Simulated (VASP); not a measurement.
A convergence study with VASP on TiN (rock salt): one setting is varied, all else stays as given below, so the limit is that of these other settings.

```
TiN
1.0
    0.00000     2.12000     2.12000
    2.12000     0.00000     2.12000
    2.12000     2.12000     0.00000
Ti N
1 1
Direct
  0.00000   0.00000   0.00000
  0.50000   0.50000   0.50000
```

Calculation: PBE GGA, VASP's PBE PAW potentials (set 64) (plane waves; VASP 6.6.1). The tightest run used: 700 eV cut-off, 25×25×25 Γ-centred mesh, first-order Methfessel-Paxton smearing of 0.10 eV, potentials Ti_sv N.

The reference is 25×25×25 mesh, which took about 2 core-minutes. Costs are core time on shared hosts, one run each; read them as rough ratios.

Problem. Of the settings 1×1×1 mesh; 2×2×2 mesh; 3×3×3 mesh; 4×4×4 mesh; 5×5×5 mesh; 6×6×6 mesh; 7×7×7 mesh; 8×8×8 mesh; 9×9×9 mesh; 10×10×10 mesh; 11×11×11 mesh; 12×12×12 mesh; 14×14×14 mesh; 15×15×15 mesh; 16×16×16 mesh; 17×17×17 mesh; 18×18×18 mesh; 19×19×19 mesh; 20×20×20 mesh; 21×21×21 mesh; 22×22×22 mesh; 23×23×23 mesh; 24×24×24 mesh; 25×25×25 mesh, which is the lowest that keeps the difference from the reference in E (eV/atom) within 0.002 from there on, and what does it cost?

Solution. 12×12×12 mesh; its cost over the reference is about 1/3.
```csv
setting,difference in E (eV/atom),cost over the reference
1×1×1 mesh,9.9773,about 1/6
2×2×2 mesh,0.3103,about 1/10
3×3×3 mesh,0.0776,about 1/10
4×4×4 mesh,0.0202,about 1/10
5×5×5 mesh,0.0056,about 1/10
6×6×6 mesh,0.0051,about 1/9
7×7×7 mesh,0.0014,about 1/10
8×8×8 mesh,0.0072,about 1/6
9×9×9 mesh,0.0028,about 1/6
10×10×10 mesh,0.0008,about 1/4
11×11×11 mesh,0.0044,about 1/4
12×12×12 mesh,0.0006,about 1/3
14×14×14 mesh,0.0013,about 1/2
15×15×15 mesh,0.0002,about 1/2
16×16×16 mesh,0.0003,within a factor of 2
17×17×17 mesh,0.0003,within a factor of 2
18×18×18 mesh,0.0001,within a factor of 2
19×19×19 mesh,0.0001,within a factor of 2
20×20×20 mesh,0.0008,within a factor of 2
21×21×21 mesh,0.0005,within a factor of 2
22×22×22 mesh,0.0002,within a factor of 2
23×23×23 mesh,0.0005,within a factor of 2
24×24×24 mesh,0.0001,within a factor of 2
25×25×25 mesh,0.0000,reference
```

Left out are rungs that failed or repeat a setting and relaxations that didn't move; long series are thinned to 24 rows.

The compound is TiN in the rock salt structure. The cell was not relaxed at this level. The electron count is odd and the run is not spin-polarised, which forces a metal.
